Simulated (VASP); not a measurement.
Input of a VASP 6.6.1 run:

File INCAR:

```
PREC = Accurate
ENCUT = 520
EDIFF = 1E-6
ISMEAR = 0
SIGMA = 0.01
LREAL = F
LASPH = T
NELM = 80
ALGO = Normal
ISIF = 2
LWAVE = F
LCHARG = F
GGA = PE
IBRION = 2
NSW = 40
EDIFFG = -0.01
```

File KPOINTS:

```
regular mesh
0
Gamma
  1 1 1
```

The input POSCAR:

```
WO3
1.0
   11.0000000000      0.0000000000      0.0000000000
    0.0000000000     12.0000000000      0.0000000000
    0.0000000000      0.0000000000     12.0000000000
O W
3 1
Direct
    0.4500480000      0.5246900000      0.6119370000
    0.5687550000      0.4063700000      0.4480080000
    0.4337980000      0.5959310000      0.3928740000
    0.4389800000      0.4803870000      0.4777340000
```

Potentials or basis: VASP PAW PBE potentials, release 64 (O, W_sv).

The run is started by

```console
$ cat potpaw_PBE.64/O/POTCAR potpaw_PBE.64/W_sv/POTCAR > POTCAR
$ mpirun -np 1 vasp_gam > vasp.out
```

Q: Predict the gap between the frontier levels.

A: 1.68 eV.

Q: Estimate the energy gained by relaxing.

A: 24.0 meV/atom.

The path:
| step | energy change (eV) | largest force (eV/Å) | pressure (GPa) |
| --- | --- | --- | --- |
| 1 | 0.0000 | 2.6969 | 0.28 |
| 2 | 0.7548 | 6.5930 | -0.81 |
| 3 | -0.0892 | 0.4318 | -0.02 |
| 4 | -0.0892 | 0.4395 | -0.02 |
| 5 | -0.0849 | 0.9761 | -0.05 |
| 6 | -0.0914 | 0.2463 | -0.03 |
| 7 | -0.0948 | 0.1355 | -0.02 |
| 8 | -0.0957 | 0.0955 | -0.02 |
| 9 | -0.0951 | 0.2083 | 0.02 |
| 10 | -0.0958 | 0.0197 | -0.01 |
| 11 | -0.0958 | 0.0213 | -0.01 |
| 12 | -0.0958 | 0.0130 | -0.01 |
| 13 | -0.0958 | 0.0192 | -0.01 |
| 14 | -0.0958 | 0.0400 | -0.01 |
| 15 | -0.0958 | 0.0033 | -0.01 |

Caveat: spin-orbit coupling is left out, which moves the levels of the heavy elements.

Timing: the PBE relaxation behind this (4 atoms in its input) took 9.6 min of wall time on one MPI rank of AMD EPYC 9R45 (Zen 5). The host was shared with other jobs.
